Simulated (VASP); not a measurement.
HgS (zinc blende) relaxed at rising pressure, in one space group throughout; other phases were not tried. The pressures are those reached. These are PBEsol GGA, VASP's PBE PAW potentials (set 64) (plane waves; VASP) values and carry that method's errors.

| P (GPa) | V (Å³/atom) | k-mesh |
|---|---|---|
| -0.03 | 25.515 | 11×11×11 |
| 4.97 | 23.798 | 11×11×11 |
| 9.93 | 22.580 | 11×11×11 |
| 19.94 | 20.856 | 11×11×11 |
| 29.93 | 19.643 | 12×12×12 |

A change of mesh leaves a small step in the series.

**Question.** Fit an equation of state and predict the volume at 45.06 GPa.

**Answer.** Least squares on the third-order Birch-Murnaghan form, P = (3B0/2)(y⁷ − y⁵)[1 + (3/4)(B′ − 4)(y² − 1)] with y = (V0/V)^(1/3), gives V0 = 25.501 Å³/atom, B0 = 61 GPa and B′ = 4.8, and so 18.315 Å³/atom. The run gave 18.311 Å³/atom, -0.0 % from the fit.

Pressures at which the relaxation failed are left out.

The compound is HgS in the zinc blende structure, metacinnabar; cinnabar is the stable form.
